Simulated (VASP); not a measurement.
Here is a VASP 6.6.1 calculation.

Contents of INCAR:

```
SYSTEM = ThSb
PREC = Accurate ; ENCUT = 520
EDIFF = 1E-6 ; ISMEAR = 0
SIGMA = 0.05 ; LREAL = .False.
LASPH = .True. ; NELM = 60
ALGO = Normal ; ISIF = 2
LWAVE = .False. ; LCHARG = .False.
GGA = PS ; NBANDS = 25
```

Contents of KPOINTS:

```
regular mesh
0
Gamma
  4 4 2
  0 0 0
```

The input POSCAR:

```
ThSb
1.0
    5.0770149506      0.0000000000      0.0000000000
   -2.5385074753      4.3968239227      0.0000000000
    0.0000000000      0.0000000000      8.3149782879
Th Sb
2 2
Direct
    0.6666666667      0.3333333333      0.0000000000
    0.3333333333      0.6666666667      0.5000000000
    0.6666666667      0.3333333333      0.6252000000
    0.3333333333      0.6666666667      0.1252000000
```

Potentials or basis: VASP PAW PBE potentials, release 64 (Th, Sb).

Run with:

```bash
$ cat potpaw_PBE.64/Th/POTCAR potpaw_PBE.64/Sb/POTCAR > POTCAR
$ mpirun -np 1 vasp_std > vasp.out
```

**Question.** What does it give for the largest force?

**Answer.** 0.070 eV/Å.

**Question.** Predict the band gap on the k mesh.

**Answer.** None (metal or under the smearing width).

**Question.** Predict the pressure.

**Answer.** -3.3 GPa.

Stress tensor (GPa, compression positive):
```
-3.11  0.00  0.00
 0.00 -3.11  0.00
 0.00  0.00 -3.59
```

Caveat: the k mesh is coarse (spacing up to 0.38 Å⁻¹), so the values aren't converged; the PAW data sets were made with another functional, which shifts forces and pressure a little; spin-orbit coupling is left out, which moves the levels of the heavy elements.

The PBEsol single point behind this (4 atoms in its input) needed 42 s of wall time on one MPI rank of Intel Xeon 6975P-C (Granite Rapids). The host was shared, so the time is rough.
